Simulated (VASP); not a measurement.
Method: PBE GGA, VASP's PBE PAW potentials (set 64) (plane waves; VASP).

A VASP calculation is set up with these files.

KPOINTS:
```
K-points
0
G
  14 14 2
```

**INCAR**
```
ISMEAR = 1
LASPH = .TRUE.   ! aspherical one-centre terms
EDIFF = 1E-5   ! SCF stop (eV)
NSW = 0   ! most ionic steps
NELM = 100   ! most electronic steps
LMAXMIX = 6
LWAVE = .TRUE.
ENCUT = 400
SIGMA = 0.1   ! width (eV)
ALGO = Normal   ! blocked Davidson
LCHARG = .FALSE.
GGA = PE   ! PBE
ISIF = 2   ! forces and stress, cell fixed
LREAL = Auto
SYSTEM = Ir, (111) planes slid
PREC = Normal
IBRION = 2   ! conjugate gradients
SYMPREC = 1E-4
NELMIN = 4
EDIFFG = -0.03   ! ionic stop
```

POSCAR:
```
Ir, (111) planes slid
1
    2.7152900000     0.0000000000     0.0000000000
   -1.3576450000     2.3515100000     0.0000000000
   -1.0182340000    -0.5878780000    19.9532250000
Ir
9
Direct
  0.0000500000   0.0000250000   0.0001000000
  0.7222720000   0.3611360000   0.1112110000
  0.4444940000   0.7222470000   0.2223220000
  1.1667170000   1.0833580000   0.3334330000
  0.8889390000   0.4444690000   0.4445440000
  0.6111610000   0.8055810000   0.5556560000
  1.3333830000   1.1666920000   0.6667670000
  1.0556060000   0.5278030000   0.7778780000
  0.7778280000   0.8889140000   0.8889890000
```

POTCAR, in this order: Ir (PBE.64 set). Program: vasp_std.

What will the output report for the number of irreducible k-points (NKPTS), largest plane-wave count, number of space-group operations, FFT grid (NGX, NGY, NGZ)?

number of irreducible k-points (NKPTS): 114
largest plane-wave count: 2370
number of space-group operations: 4
FFT grid (NGX, NGY, NGZ): 14 × 14 × 98

The cell is a supercell, built from Ir (fcc). VASP warned that the highest band is occupied, so more bands are needed.
